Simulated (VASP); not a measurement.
Level of theory: PBEsol GGA, VASP's PBE PAW potentials (set 64) (plane waves; VASP).

Input for VASP

### INCAR
```
! general
SYSTEM =ZrSe2
PREC   =Accurate
ENCUT  =400
LREAL  =.FALSE.
LASPH  =.TRUE.
ICHARG =11

! electronic loop
EDIFF  =1E-7
NELM   =100
ALGO   =Normal
LMAXMIX=4

! smearing
ISMEAR =0
SIGMA  =0.05

! functional
GGA    =PS

! output
LWAVE  =.FALSE.
LCHARG =.FALSE.
LORBIT =11
```

**POSCAR**
```
ZrSe2
1
    1.8682357727    -3.2358795005    -0.0000000000
    1.8682357727     3.2358795005    -0.0000000000
    0.0000000000     0.0000000000     6.1259565768
Zr Se
1 2
Direct
  0.0000000000   0.0000000000   0.0000000000
  0.3333330000   0.6666670000   0.2586873270
  0.6666670000   0.3333330000   0.7413126730
```

KPOINTS:
```
k-points along high-symmetry lines
10
Line-mode
Reciprocal
  0.000000   0.000000   0.000000 ! GAMMA
  0.500000  -0.000000   0.000000 ! M

  0.500000  -0.000000   0.000000 ! M
  0.333333   0.333333   0.000000 ! K

  0.333333   0.333333   0.000000 ! K
  0.000000   0.000000   0.000000 ! GAMMA

  0.000000   0.000000   0.000000 ! GAMMA
  0.000000   0.000000   0.500000 ! A

  0.000000   0.000000   0.500000 ! A
  0.500000  -0.000000   0.500000 ! L

  0.500000  -0.000000   0.500000 ! L
  0.333333   0.333333   0.500000 ! H

  0.333333   0.333333   0.500000 ! H
  0.000000   0.000000   0.500000 ! A

  0.500000  -0.000000   0.500000 ! L
  0.500000  -0.000000   0.000000 ! M

  0.333333   0.333333   0.500000 ! H
  0.333333   0.333333   0.000000 ! K
```

POTCAR, in this order: Zr_sv Se (PBE.64 set). Program: vasp_std. Read from the step before: CHGCAR.

What VASP printed:

OSZICAR:
```
       N       E                     dE             d eps       ncg     rms          rms(c)
DAV:   1     0.144830134159E+03    0.14483E+03   -0.10556E+04  2904   0.113E+03
DAV:   2    -0.122641233004E+02   -0.15709E+03   -0.15549E+03  3896   0.280E+02
DAV:   3    -0.198670255596E+02   -0.76029E+01   -0.75470E+01  4912   0.560E+01
DAV:   4    -0.200172755282E+02   -0.15025E+00   -0.15002E+00  3816   0.706E+00
DAV:   5    -0.200203645364E+02   -0.30890E-02   -0.30889E-02  4496   0.786E-01
DAV:   6    -0.200203947262E+02   -0.30190E-04   -0.30190E-04  3680   0.846E-02
DAV:   7    -0.200203953566E+02   -0.63046E-06   -0.62983E-06  4568   0.914E-03
DAV:   8    -0.200203953622E+02   -0.55768E-08   -0.55231E-08  3256   0.111E-03
   1 F= -.20020395E+02 E0= -.20019787E+02  d E =-.121649E-02
```

OUTCAR:
```
 val. band max:        4.6247844205   @ k =   0.0000   0.0000   0.0000

 cond. band min:       4.7338355320   @ k =   0.5000   0.0000   0.5000



 k-point     1 :       0.0000    0.0000    0.0000
  band No.  band energies     occupation
      1     -44.7084      2.00000
      2     -22.8069      2.00000
      3     -22.6805      2.00000
      4     -22.6805      2.00000
      5      -8.8015      2.00000
      6      -7.4551      2.00000
      7      -0.3855      2.00000
      8       1.9409      2.00000
      9       1.9409      2.00000
     10       4.6244      1.93799
     11       4.6248      1.93667
     12       4.6248      1.93665
     13       5.6393      0.00000
     14       5.6394      0.00000
     15       5.9608      0.00000
     16       8.8273      0.00000

 k-point     2 :       0.0556    0.0000    0.0000
  band No.  band energies     occupation
      1     -44.7079      2.00000
      2     -22.8054      2.00000
      3     -22.6874      2.00000
      4     -22.6821      2.00000
      5      -8.7712      2.00000
      6      -7.4574      2.00000
      7      -0.3398      2.00000
      8       1.8851      2.00000
      9       1.9579      2.00000
     10       4.2929      2.00000
     11       4.4722      2.00000
     12       4.6210      1.95059
     13       5.6985      0.00000
     14       5.7933      0.00000
     15       6.0241      0.00000
     16       8.6442      0.00000

 k-point     3 :       0.1111    0.0000    0.0000
  band No.  band energies     occupation
      1     -44.7066      2.00000
      2     -22.8008      2.00000
      3     -22.7067      2.00000
      4     -22.6862      2.00000
      5      -8.6826      2.00000
      6      -7.4639      2.00000
      7      -0.2053      2.00000
      8       1.7445      2.00000
      9       2.0048      2.00000
     10       3.6091      2.00000
     11       4.1699      2.00000
     12       4.5641      1.99965
     13       5.6631      0.00000
     14       6.0945      0.00000
...
```

The density is held fixed in this step, so its total energy and stress have no physical meaning. Without a dispersion term in the relaxation, distances and binding between the weakly bound layers, chains or molecules are unreliable, and so is what depends on them.

The compound is ZrSe2 in the 1T layered structure. It was relaxed first.
